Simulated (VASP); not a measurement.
Calculation: r2SCAN meta-GGA, VASP's PBE PAW potentials (set 64) (plane waves; VASP 6.6.1).

A VASP calculation is set up with these files.

File KPOINTS:
```
Regular mesh
0
Gamma
14 14 14
0 0 0
```

### POSCAR
```
Mg2Si
1
   -0.0000000000     3.1641760511     3.1641760511
    3.1641760511     0.0000000000     3.1641760511
    3.1641760511     3.1641760511    -0.0000000000
Mg Si
2 1
Direct
  0.2500000000   0.2500000000   0.2500000000
  0.7500000000   0.7500000000   0.7500000000
  1.0000000000   1.0000000000   1.0000000000
```

### INCAR
```
! general
SYSTEM  = Mg2Si
PREC    = Accurate
ENCUT   = 400   ! plane-wave cut-off (eV)
LREAL   = F   ! projection in real space or not
LASPH   = T
NBANDS  = 24

! electronic loop
EDIFF   = 1E-7
NELM    = 100
ALGO    = Normal
LMIXTAU = T

! smearing
ISMEAR  = 0   ! Gaussian
SIGMA   = 0.01

! functional
METAGGA = R2SCAN

! output
LWAVE   = F
LCHARG  = F
NEDOS   = 1001

! other
LOPTICS = T
LPEAD   = T
CSHIFT  = 0.1
```

POTCAR, in this order: Mg Si (PBE.64 set). Program: vasp_std.

What VASP printed:

**OUTCAR**
```
 ion  position               nearest neighbor table
   1  0.250  0.250  0.250-   3 2.74   3 2.74   3 2.74   3 2.74   2 3.16   2 3.16   2 3.16   2 3.16
                             2 3.16   2 3.16
   2  0.750  0.750  0.750-   3 2.74   3 2.74   3 2.74   3 2.74   1 3.16   1 3.16   1 3.16   1 3.16
                             1 3.16   1 3.16
   3  0.000  0.000  0.000-   2 2.74   2 2.74   2 2.74   1 2.74   2 2.74   1 2.74   1 2.74   1 2.74
  LATTYP: Found a face centered cubic cell.
 ALAT       =     6.3283521022
 Subroutine PRICEL returns:
 Original cell was already a primitive cell.
 Subroutine GETGRP returns: Found 48 space group operations
The static configuration has the point symmetry O_h .
The dynamic configuration has the point symmetry O_h .
 Subroutine INISYM returns: Found 48 space group operations
 Subroutine IBZKPT returns following result:
 Found    104 irreducible k-points:

 Following reciprocal coordinates:
            Coordinates               Weight
  0.000000  0.000000  0.000000      1.000000
  0.071429  0.000000  0.000000      8.000000
  0.142857  0.000000  0.000000      8.000000
  0.214286  0.000000  0.000000      8.000000
  0.285714  0.000000  0.000000      8.000000
  0.357143  0.000000  0.000000      8.000000
...
```

### OSZICAR
```
       N       E                     dE             d eps       ncg     rms          rms(c)
DAV:   1    -0.399320358540E+01   -0.39932E+01   -0.21458E+03  4992   0.200E+02
DAV:   2    -0.183559555452E+02   -0.14363E+02   -0.13725E+02  6328   0.479E+01
DAV:   3    -0.187410825667E+02   -0.38513E+00   -0.38308E+00  6464   0.559E+00
DAV:   4    -0.187431389500E+02   -0.20564E-02   -0.20563E-02  5824   0.480E-01
DAV:   5    -0.187431604648E+02   -0.21515E-04   -0.21515E-04  6520   0.483E-02    0.419E+00
DAV:   6    -0.177444722770E+02    0.99869E+00   -0.46520E-01  5976   0.184E+00    0.274E+00
DAV:   7    -0.176546572417E+02    0.89815E-01   -0.42792E-01  5720   0.132E+00    0.136E+00
DAV:   8    -0.176535913467E+02    0.10659E-02   -0.22327E-01  5208   0.105E+00    0.594E-01
DAV:   9    -0.176732450441E+02   -0.19654E-01   -0.56683E-02  5096   0.545E-01    0.244E-01
DAV:  10    -0.176850717919E+02   -0.11827E-01   -0.92884E-03  5056   0.261E-01    0.804E-02
DAV:  11    -0.176833176259E+02    0.17542E-02   -0.44292E-04  6512   0.764E-02    0.637E-02
DAV:  12    -0.176858155282E+02   -0.24979E-02   -0.13925E-03  5184   0.117E-01    0.245E-02
DAV:  13    -0.176858786969E+02   -0.63169E-04   -0.76874E-05  6368   0.281E-02    0.625E-03
DAV:  14    -0.176858801422E+02   -0.14453E-05   -0.37629E-06  5864   0.759E-03    0.335E-03
DAV:  15    -0.176858857255E+02   -0.55833E-05   -0.29462E-06  5688   0.710E-03    0.417E-03
DAV:  16    -0.176858773758E+02    0.83497E-05   -0.16856E-06  5328   0.498E-03    0.885E-04
DAV:  17    -0.176858788553E+02   -0.14795E-05   -0.47577E-07  5464   0.258E-03    0.341E-04
DAV:  18    -0.176858786798E+02    0.17550E-06   -0.45774E-08  5792   0.720E-04    0.191E-04
DAV:  19    -0.176858788003E+02   -0.12052E-06   -0.48274E-09  3904   0.251E-04    0.762E-05
DAV:  20    -0.176858787091E+02    0.91169E-07   -0.20038E-09  2928   0.149E-04
   1 F= -.17685879E+02 E0= -.17685879E+02  d E =-.548852E-25
 imaginary and real dielectric function
```

OUTCAR:
```
------------------------ aborting loop because EDIFF is reached ----------------------------------------
  FORCE on cell =-STRESS in cart. coord.  units (eV):
  Direction    XX          YY          ZZ          XY          YZ          ZX
  --------------------------------------------------------------------------------------
  Total       -0.0029004     -0.0029004     -0.0029004     -0.0000000      0.0000000     -0.0000000
  in kB       -0.0733417     -0.0733417     -0.0733417     -0.0000000      0.0000000     -0.0000000
  external PRESSURE =      -0.0733417 kB  Pullay stress =       0.0000000 kB
  volume of cell :       63.36
      direct lattice vectors                 reciprocal lattice vectors
     0.000000000  3.164176051  3.164176051    -0.158019020  0.158019020  0.158019020
     3.164176051  0.000000000  3.164176051     0.158019020 -0.158019020  0.158019020
     3.164176051  3.164176051  0.000000000     0.158019020  0.158019020 -0.158019020
 POSITION                                       TOTAL-FORCE (eV/Angst)
 -----------------------------------------------------------------------------------
      1.58209      1.58209      1.58209         0.000000     -0.000000     -0.000000
      4.74626      4.74626      4.74626         0.000000      0.000000      0.000000
      0.00000      0.00000      0.00000        -0.000000      0.000000     -0.000000
 -----------------------------------------------------------------------------------
    total drift:                                0.000000     -0.000000     -0.000000
  FREE ENERGIE OF THE ION-ELECTRON SYSTEM (eV)
  ---------------------------------------------------
  free  energy   TOTEN  =       -17.6858787091 eV

  energy  without entropy=      -17.6858787091  energy(sigma->0) =      -17.68587871

 plasma frequency squared (from intraband transitions) (eV^2)
  --------------------------------------------------------------------------------------
       0.000       0.000       0.000
       0.000       0.000       0.000
       0.000       0.000       0.000

 plasma frequency squared (from interband transitions, int dw w eps(2)(w)) (eV^2)
  --------------------------------------------------------------------------------------
     170.989       0.000       0.000      -0.000       0.000       0.000
       0.000       0.000     170.989       0.000      -0.000      -0.000
       0.000      -0.000      -0.000       0.000     170.989       0.000
```
(Selected blocks of OUTCAR.)

The compound is Mg2Si in the antifluorite structure. It was relaxed first.
